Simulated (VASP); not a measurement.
# Si5P3 in VASP: a series of runs, part 2 of 2

VASP 6.6.1. Earlier steps stand in the parts before.

## (4) Single point, PBE

The input, INCAR:

```
ALGO = Normal ; EDIFF = 1E-7
ENCUT = 520 ; GGA = PE
ISIF = 2 ; ISMEAR = -1
ISYM = 0 ; LASPH = True
LCHARG = True ; LELF = True
LREAL = Auto ; LVHAR = True
LWAVE = False ; NBANDS = 49
NELM = 100 ; PREC = Accurate
SIGMA = 0.0689
```

The input, KPOINTS:

```
Automatic mesh
0
Gamma
  1 1 1
  0.25 0.25 0.25
```

The input, POSCAR:

```
Si5P3
1.0
    6.2157380000      0.0340420000     -0.0111490000
    0.0340420000      6.1431130000      0.0288260000
   -0.0111490000      0.0288260000      6.0640340000
Si P
10 6
Direct
    0.6603634063      0.0739440707      0.1424452567
   -0.0945749187      0.6827509466      0.5207903856
    0.1086770053      0.8610826138      0.7941309486
    0.0807494390      0.3761456434      0.7096695865
    0.5879925169      0.8662921152      0.7108930775
    0.4131730067      0.1520933004      0.4810044311
    0.7592195570      0.4783321959      0.2447067637
    0.3965540965      0.4764442026      0.2535187304
    0.0951660542      0.2334529240      0.2375516846
    0.5887152580      0.4163549742      0.6742628320
    0.9860840359      0.8917172855      0.2139970205
    0.7972955248      0.1272519031      0.7977397364
    0.8331416403      0.5863297209      0.9040262894
    0.3637290095      0.8678875781      0.2326536242
    0.3597834999      0.5809962339      0.8742708944
    0.2967826000      0.1554901643      0.9140802426
```

Potentials or basis: VASP PAW PBE potentials, release 64 (Si, P).

On the command line:

```bash
> cat potpaw_PBE.64/Si/POTCAR potpaw_PBE.64/P/POTCAR > POTCAR
> mpirun -np 1 vasp_std > vasp.out
```

OUTCAR:

```text
EDIFF = 1E-7
   ENCUT = 520
   GGA = PE
   ISIF = 2
   ISMEAR = -1
   ISYM = 0
   LASPH = True
   LREAL = Auto
   NELM = 100
   PREC = Accurate

 ion  position               nearest neighbor table
   1  0.660  0.074  0.142-  12 2.28  14 2.31  11 2.34   6 2.61   7 2.64  16 2.69   9 2.94   5 2.96
                             8 3.03
   2  0.905  0.683  0.521-   7 2.29  11 2.31   3 2.37  13 2.44   4 2.44   5 2.55  10 2.73
   3  0.109  0.861  0.794-  16 2.29  15 2.36   2 2.37  13 2.51  12 2.52  11 2.67   5 3.02   4 3.03

   4  0.081  0.376  0.710-  16 2.26  13 2.33  15 2.38  12 2.40   2 2.44   6 2.84   9 3.00   3 3.03
                            10 3.07
   5  0.588  0.866  0.711-  12 2.14  15 2.47   6 2.47   2 2.55  13 2.56  10 2.78  16 2.82   1 2.96
                             3 3.02
   6  0.413  0.152  0.481-  10 2.29  14 2.34   8 2.41   5 2.47   9 2.51   1 2.61  16 2.73   4 2.84

   7  0.759  0.478  0.245-  13 2.22   8 2.26   2 2.29   9 2.56   1 2.64  10 2.84  11 2.92
   8  0.397  0.476  0.254-   7 2.26  15 2.39   9 2.41  14 2.41   6 2.41  10 2.83  16 2.93   1 3.03

   9  0.095  0.233  0.238-  11 2.22  16 2.38   8 2.41   6 2.51   7 2.56  14 2.78   1 2.94   4 3.00

  10  0.589  0.416  0.674-  15 2.13   6 2.29  12 2.31  13 2.32   2 2.73   5 2.78  16 2.83   8 2.83
                             7 2.84   4 3.07
  11  0.986  0.892  0.214-   9 2.22   2 2.31   1 2.34  14 2.35   3 2.67  13 2.84   7 2.92
  12  0.797  0.127  0.798-   5 2.14   1 2.28  10 2.31   4 2.40   3 2.52  13 2.91
  13  0.833  0.586  0.904-   7 2.22  10 2.32   4 2.33   2 2.44   3 2.51   5 2.56  11 2.84  12 2.91
                            15 2.95
  14  0.364  0.868  0.233-   1 2.31   6 2.34  11 2.35   8 2.41  16 2.63   9 2.78  15 2.81
  15  0.360  0.581  0.874-  10 2.13   3 2.36   4 2.38   8 2.39   5 2.47  16 2.66  14 2.81  13 2.95

  16  0.297  0.155  0.914-   4 2.26   3 2.29   9 2.38  14 2.63  15 2.66   1 2.69   6 2.73   5 2.82
                            10 2.83   8 2.93

IMPORTANT INFORMATION: All symmetrisations will be switched off!
NOSYMM: (Re-)initialisation of all symmetry stuff for point group C_1.

----------------------------------------------------------------------------------------

                                     Primitive cell

  volume of cell :     231.5360

  direct lattice vectors                    reciprocal lattice vectors
     6.215738000  0.034042000 -0.011149000     0.160887371 -0.000892964  0.000300043
     0.034042000  6.143113000  0.028826000    -0.000892964  0.162792505 -0.000775492
    -0.011149000  0.028826000  6.064034000     0.000300043 -0.000775492  0.164910965

  length of vectors
     6.215841218  6.143274951  6.064112762     0.160890128  0.162796801  0.164913061

  position of ions in fractional coordinates (direct lattice)
     0.660363406  0.073944071  0.142445257
     0.905425081  0.682750947  0.520790386
     0.108677005  0.861082614  0.794130949
     0.080749439  0.376145643  0.709669586
     0.587992517  0.866292115  0.710893078
     0.413173007  0.152093300  0.481004431
[... 8 lines left out ...]
     0.359783500  0.580996234  0.874270894
     0.296782600  0.155490164  0.914080243

  ion indices of the primitive-cell ions
   primitive index   ion index
                 1           1
                 2           2
                 3           3
                 4           4
                 5           5
                 6           6
[... 8 lines left out ...]
                15          15
                16          16

----------------------------------------------------------------------------------------

 KPOINTS: Automatic mesh

Automatic generation of k-mesh.
 Grid dimensions read from file:
 generate k-points for:    1    1    1

 Generating k-lattice:

  Cartesian coordinates                     Fractional coordinates (reciprocal lattice)
     0.160887371 -0.000892964  0.000300043     1.000000000 -0.000000000  0.000000000
    -0.000892964  0.162792505 -0.000775492    -0.000000000  1.000000000  0.000000000
     0.000300043 -0.000775492  0.164910965    -0.000000000  0.000000000  1.000000000

  Length of vectors
     0.160890128  0.162796801  0.164913061

  Shift w.r.t. Gamma in fractional coordinates (k-lattice)
     0.250000000  0.250000000  0.250000000

 Subroutine IBZKPT returns following result:
 ===========================================

 Found      1 irreducible k-points:

 Following reciprocal coordinates:
            Coordinates               Weight
  0.250000  0.250000  0.250000      2.000000
   k-points           NKPTS =      1   k-points in BZ     NKDIM =      1   number of bands    NBANDS=     49
   number of dos      NEDOS =    301   number of ions     NIONS =     16
   total plane-waves  NPLWV = 110592
   dimension x,y,z NGX =    48 NGY =   48 NGZ =   48
   dimension x,y,z NGXF=    96 NGYF=   96 NGZF=   96
   ions per type =              10   6
   NGX,Y,Z   is equivalent  to a cutoff of  12.84, 12.99, 13.16 a.u.
   NGXF,Y,Z  is equivalent  to a cutoff of  25.68, 25.98, 26.32 a.u.
 SYSTEM =  unknown system
   PREC   = accura    normal or accurate (medium, high low for compatibility)
   ISTART =      0    job   : 0-new  1-cont  2-samecut
   ICHARG =      2    charge: 1-file 2-atom 10-const
   ISPIN  =      1    spin polarized calculation?
   LNONCOLLINEAR =      F non collinear calculations
   LSORBIT =      F    spin-orbit coupling
   LASPH  =      T    aspherical Exc in radial PAW
   ENCUT  =  520.0 eV  38.22 Ry    6.18 a.u.  11.56 11.42 11.28*2*pi/ulx,y,z
   NELM   =    100;   NELMIN=  2; NELMDL= -5     # of ELM steps
   EDIFF  = 0.1E-06   stopping-criterion for ELM
   LREAL  =      T    real-space projection
   EDIFFG = 0.1E-05   stopping-criterion for IOM
   NSW    =      0    number of steps for IOM
   IBRION =     -1    ionic relax: 0-MD 1-quasi-New 2-CG
   NFREE  =      0    steps in history (QN), initial steepest desc. (CG)
   ISIF   =      2    stress and relaxation
   ISYM   =      0    0-nonsym 1-usesym 2-fastsym
   POTIM  = 0.5000    time-step for ionic-motion
   TEBEG  =    0.0;   TEEND  =   0.0 temperature during run
   PSTRESS=    0.0 pullay stress
   NELECT =      70.0000    total number of electrons
   NUPDOWN=      -1.0000    fix difference up-down
   EMIN   =  10.00;   EMAX   =-10.00  energy-range for DOS
   EFERMI =   0.00;   METHOD = LEGACY
   ISMEAR =    -1;   SIGMA  =   0.07  broadening in eV -4-tet -1-fermi 0-gaus
   EFERMI_NEDOS =   21; number of points for ismear=-14 and -15
   IALGO  =     38    algorithm
   IMIX   =      4    mixing-type and parameters
     AMIX     =   0.40;   BMIX     =  1.00
     AMIX_MAG =   1.60;   BMIX_MAG =  1.00
  volume/ion in A,a.u.               =      14.47        97.66
  Fermi-wavevector in a.u.,A,eV,Ry     =   1.098756  2.076348 16.425841  1.207265
  Thomas-Fermi vector in A             =   2.235139
   LORBIT       =      0    0 simple, 1 ext, 2 COOP (PROOUT), +10 PAW based schemes
   GGA     = PE    functional components
   LHFCALC =     F    Hartree Fock is set to
   AEXX    =    0.0000 exact exchange contribution
   IVDW    =     0    specifies the selected vdW correction
   LEPSILON=     F    determine dielectric tensor
   LRPA    =     F    only Hartree local field effects (RPA)
 non-spin polarized calculation
  energy-cutoff  :      520.00
  volume of cell :      231.54
 maximum number of plane-waves:      6236
 NGX is ok and might be reduce to    48
   NGX = 23   NGY = 23   NGZ = 23

 number of electron      69.9999999 magnetization

 Free energy of the ion-electron system (eV)
  ---------------------------------------------------
  ext. energy  EPLUGINS =         0.00000000
  ---------------------------------------------------
  free energy    TOTEN  =       -80.40764059 eV

  energy without entropy =      -80.40066851  energy(sigma->0) =      -80.40415455

 E-fermi :   9.6811     XC(G=0): -11.0935

 val. band max:        9.2973217246   @ k =   0.2500   0.2500   0.2500
 cond. band min:      10.0641885493   @ k =   0.2500   0.2500   0.2500
 fundamental gap:      0.7668668247
 Fermi energy:         9.6811080237

 k-point     1 :       0.2500    0.2500    0.2500
  band No.  band energies     occupation
      1      -5.5957      2.00000
      2      -4.3149      2.00000
      3      -3.7201      2.00000
      4      -3.1359      2.00000
      5      -2.3174      2.00000
      6      -1.6901      2.00000
[... 39 lines left out ...]
     46      13.0054      0.00000
     47      13.2587      0.00000
 [bands above 47 left out]

------------------------ aborting loop because EDIFF is reached ----------------------------------------

  FORCE on cell =-STRESS in cart. coord.  units (eV):
  Direction    XX          YY          ZZ          XY          YZ          ZX
  --------------------------------------------------------------------------------------
  -------------------------------------------------------------------------------------
  Total       18.2992452     22.5645211     22.2017718     26.3063832     17.5955283     12.7566734
  in kB      126.6266942    156.1414514    153.6313073    182.0343026    121.7571299     88.2733339
  external PRESSURE =     145.4664843 kB  Pullay stress =       0.0000000 kB

 VOLUME and BASIS-vectors are now :
 -----------------------------------------------------------------------------
  energy-cutoff  :      520.00
  volume of cell :      231.54
      direct lattice vectors                 reciprocal lattice vectors
     6.215738000  0.034042000 -0.011149000     0.160887371 -0.000892964  0.000300043
     0.034042000  6.143113000  0.028826000    -0.000892964  0.162792505 -0.000775492
    -0.011149000  0.028826000  6.064034000     0.000300043 -0.000775492  0.164910965

 POSITION                                       TOTAL-FORCE (eV/Angst)
 -----------------------------------------------------------------------------------
      4.10558      0.48083      0.85856        -0.166018      0.187284      0.687609
      5.64532      4.24005      3.16768        -0.444996      0.490699     -1.061034
      0.69597      5.31632      4.83925        -0.165980      0.187899      0.083411
      0.50681      2.33391      4.31340         0.369076     -0.242638     -1.397512
      3.67637      5.36224      4.32930        -0.733504     -1.764458     -0.644436
      2.56799      0.96226      2.91660        -1.892877     -1.549202     -0.603530
[... 8 lines left out ...]
      2.24635      3.60658      5.31435        -1.087192      1.555385      1.043752
      1.83983      0.99165      5.54419         1.123766     -0.597534      0.587022
 -----------------------------------------------------------------------------------
    total drift:                                0.013401      0.002122      0.001698

  FREE ENERGIE OF THE ION-ELECTRON SYSTEM (eV)
  ---------------------------------------------------
  free  energy   TOTEN  =       -80.4076405931 eV

  energy  without entropy=      -80.4006685100  energy(sigma->0) =      -80.40415455
```

Wall time 29 s (1 thread of Intel Xeon Platinum 8259CL at 2.50GHz (Skylake/Cascade Lake), shared host); peak memory 0.29 GiB.

Results:

```yaml
Free_energy: -80.4076 eV
Pressure: 14.5 GPa
Largest_force: 2.519 eV/Å
```

Forces in eV/Å, atoms in the order of the input:
```
Si  -0.166  0.187  0.688
Si  -0.445  0.491 -1.061
Si  -0.166  0.188  0.083
Si   0.369 -0.243 -1.398
Si  -0.734 -1.764 -0.644
Si  -1.893 -1.549 -0.604
Si   0.905 -0.780  0.484
Si  -0.712  1.144 -0.195
Si   0.436 -0.114  1.086
Si   0.621  0.043 -1.455
P   -0.314 -0.790  0.383
P    1.987  1.062  0.509
P    0.429  1.905  0.025
P   -0.353 -0.738  0.467
P   -1.087  1.555  1.044
P    1.124 -0.598  0.587
```

Levels at points of the mesh, in eV from the Fermi level:
```
           k point  band 31  band 32  band 33  band 34  band 35  band 36  band 37  band 38  band 39  band 40
(0.25, 0.25, 0.25)    -1.59    -1.31    -0.97    -0.70    -0.38     0.38     0.90     1.04     1.47     1.83
```

Caveat: the k points lie up to 1.04 Å⁻¹ apart; the atoms stand as in a frame of molecular dynamics.

## (5) Single point, PBE

The input, INCAR:

```
SYSTEM = Si5P3
PREC = Accurate
ENCUT = 520
EDIFF = 1E-7
ISMEAR = -1
SIGMA = 0.0689
LREAL = Auto
LASPH = .TRUE.
NELM = 100
ALGO = Normal
ISIF = 2
LWAVE = .FALSE.
LCHARG = .FALSE.
GGA = PE
ISYM = 0
NBANDS = 49
```

KPOINTS is that of step 4.

The input, POSCAR:

```
Si5P3
1.0
    6.2157380000      0.0340420000     -0.0111490000
    0.0340420000      6.1431130000      0.0288260000
   -0.0111490000      0.0288260000      6.0640340000
Si P
10 6
Direct
    0.6139947854      0.0575326548      0.1428151609
   -0.1548652986      0.6251124126      0.5263212436
    0.1167802923      0.8890863671      0.7310950400
    0.1205760599      0.3619948772      0.6584650479
    0.6030940245      0.8495945852      0.7593815407
    0.3964796108      0.0596284785      0.4839228310
    0.7841080169      0.4026825992      0.2306141904
    0.4162186569      0.4338126717      0.2993069197
    0.0815825932      0.1601369069      0.2602390517
    0.5457352141      0.4146155385      0.6852139507
    0.9623798264      0.8211786747      0.2430192964
    0.8163205668      0.1574056072      0.8033158759
    0.8441166410      0.6058995103      0.9241109791
    0.3435671450      0.7991942906      0.2250902379
    0.3241666262      0.5887437866      0.9061649399
    0.3230544581      0.1697841949      0.8887492278
```

On the command line:

```bash
> cat potpaw_PBE.64/Si/POTCAR potpaw_PBE.64/P/POTCAR > POTCAR
> mpirun -np 1 vasp_std > vasp.out
```

It took 26 s on 1 thread of Intel Xeon Platinum 8259CL at 2.50GHz (Skylake/Cascade Lake), shared host; peak memory 0.3 GiB.

Results (log left out):

| Quantity | Value |
| --- | --- |
| Free energy | -81.4928 eV |
| Pressure | 11.3 GPa |
| Largest force | 1.812 eV/Å |

Forces on the atoms (eV/Å):
```
Si   0.861 -0.156 -0.121
Si   0.605  0.302  0.664
Si  -0.647 -0.539 -0.003
Si  -1.168  0.775 -1.148
Si   0.306 -0.023 -0.231
Si  -0.406  0.370 -0.066
Si  -0.193 -0.079 -0.344
Si  -1.051 -0.531  0.101
Si   1.419  0.655  0.175
Si   0.779 -0.802 -0.415
P    0.002  0.203 -0.626
P    0.539 -0.482  0.279
P    0.504  0.646 -0.030
P   -0.830 -0.391  0.473
P   -0.705  1.117  0.196
P   -0.015 -1.067  1.096
```

Stress tensor (GPa, compression positive):
```
 9.76 15.42  8.28
15.42 13.93 11.71
 8.28 11.71 10.16
```

Levels at points of the mesh, in eV from the Fermi level:
| k point | band 33 | band 34 | band 35 | band 36 | band 37 | band 38 |
| --- | --- | --- | --- | --- | --- | --- |
| (0.25, 0.25, 0.25) | -1.31 | -1.05 | -0.44 | 0.44 | 0.80 | 0.93 |

Caveat: the k points lie up to 1.04 Å⁻¹ apart; the atoms stand as in a frame of molecular dynamics.

## (6) The runs side by side

```csv
cell,smearing,pressure (GPa),largest force (eV/Å)
"as given, atomic positions A",fermi-dirac 0.1241 eV,13.9,3.02
"as given, atomic positions B",fermi-dirac 0.1241 eV,15.4,3.59
"as given, atomic positions C",fermi-dirac 0.0689 eV,14.5,2.52
"as given, atomic positions D",fermi-dirac 0.0689 eV,11.3,1.81
```

Alike in all rows: task single point; level PBE; potentials or basis VASP PAW PBE potentials, release 64 (Si, P); no spin polarisation; k mesh 1 × 1 × 1, shifted; cutoff (eV) 520.

Caveats: all runs use coarse meshes; the atoms stand as in a frame of molecular dynamics.

Absolute energies hang on the potentials; compare differences alone.
